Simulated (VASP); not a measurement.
These are PBE GGA, VASP's PBE PAW potentials (set 64) (plane waves; VASP) values and carry that method's errors.

VASP ran on this input.

KPOINTS:
```
Automatic mesh
0
Gamma
15 15 15
0 0 0
```

**POSCAR**
```
V
1
   -1.5464830000     1.5425200000     1.5024300000
    1.5464830000    -1.5425200000     1.5024300000
    1.5464830000     1.5425200000    -1.5024300000
V
1
Direct
  0.0000000000   0.0000000000   0.0000000000
```

### INCAR
```
GGA = PE   # PBE
EDIFF = 1E-6   # SCF stop (eV)
ALGO = Normal   # blocked Davidson
SIGMA = 0.1   # width (eV)
LWAVE = .FALSE.
ISYM = 1
SYSTEM = V
ISMEAR = 1   # Methfessel-Paxton
ENCUT = 400
PREC = Accurate
LMAXMIX = 4
LASPH = .TRUE.
LCHARG = .FALSE.
LREAL = .FALSE.   # projection in real space or not
NELM = 100   # most electronic steps
ISIF = 2   # forces and stress, cell fixed
```

POTCAR, in this order: V_sv (PBE.64 set). Program: vasp_std.

Estimate the energy per atom (σ→0), pressure, band gap (on the k-mesh).

```yaml
energy per atom (σ→0): -8.961 eV/atom
band gap (on the k-mesh): none (metal, semimetal or under 0.01 eV)
pressure: -11.50 GPa
```

**OSZICAR**
```
...
DAV:   4    -0.104675952351E+02   -0.82301E-02   -0.81433E-02 10406   0.394E+00
DAV:   5    -0.104676676733E+02   -0.72438E-04   -0.72440E-04 10618   0.385E-01    0.168E+01
DAV:   6    -0.898841258623E+01    0.14793E+01   -0.64520E+00 10282   0.369E+01    0.133E+00
DAV:   7    -0.897021337757E+01    0.18199E-01   -0.26400E-02 10318   0.270E+00    0.841E-01
DAV:   8    -0.896109762850E+01    0.91157E-02   -0.68111E-03 10382   0.132E+00    0.596E-02
DAV:   9    -0.896113909746E+01   -0.41469E-04   -0.11662E-04 10282   0.168E-01    0.282E-02
DAV:  10    -0.896113982152E+01   -0.72406E-06   -0.99890E-06 10358   0.452E-02
   1 F= -.89611398E+01 E0= -.89614598E+01  d E =0.960018E-03
```

The crystal is bcc V with its cell strained to body-centred orthorhombic (Immm). The cell was not relaxed at this level. The run is one of a series of settings (ISYM = 1 against the base run), some of them coarse on purpose. The run is not spin-polarised, so no magnetic state was tried.
